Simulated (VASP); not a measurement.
VASP runs on CdF$_{2}$ (fluorite) share one base input (PBE GGA, plane waves, VASP's PBE PAW potentials (set 64)) and change the settings named in each case.

### POSCAR
```
CdF2
1
    0.0000000000     2.6201320000     2.7410440000
    2.6755270000     0.0000000000     2.7410440000
    2.6755270000     2.6201320000     0.0000000000
Cd F
1 2
Direct
  0.0000000000   0.0000000000   0.0000000000
  0.2500000000   0.2500000000   0.2500000000
  0.7339490000   0.7660510000   0.7660510000
```

File KPOINTS:
```
Automatic mesh
0
Gamma
7 7 7
0 0 0
```

### INCAR
```
ALGO = Normal
EDIFF = 1E-6
ENCUT = 520
GGA = PE
ISIF = 2
ISMEAR = 0
LASPH = T
LCHARG = F
LMAXMIX = 4
LREAL = F
LWAVE = F
NELM = 100
PREC = Accurate
SIGMA = 0.05
SYSTEM = CdF2
```

POTCAR, in this order: Cd F (PBE.64 set). Program: vasp_std.

| change | E(σ→0) (eV/atom) | irreducible k-points |
|---|---|---|
| base run | -3.5980 | 100 |
| KPOINTS 3×3×3 Monkhorst-Pack mesh | -3.5954 | 10 |
| KPOINTS 5×5×5 Monkhorst-Pack mesh | -3.5980 | 39 |
| KPOINTS 8×8×8 Monkhorst-Pack mesh | -3.5980 | 512 |
| KPOINTS 9×9×9 Monkhorst-Pack mesh | -3.5980 | 205 |

Left out are runs that ran out of time, are held back, or changed the cell or the kind of run, fixed moments of cells without a moment, rows past the twelfth, gaps on odd meshes, pressures of charged cells and columns that move by less than the noise.

The compound is CdF2 in the fluorite structure. The cell was not relaxed at this level, it is distorted from the ideal structure.
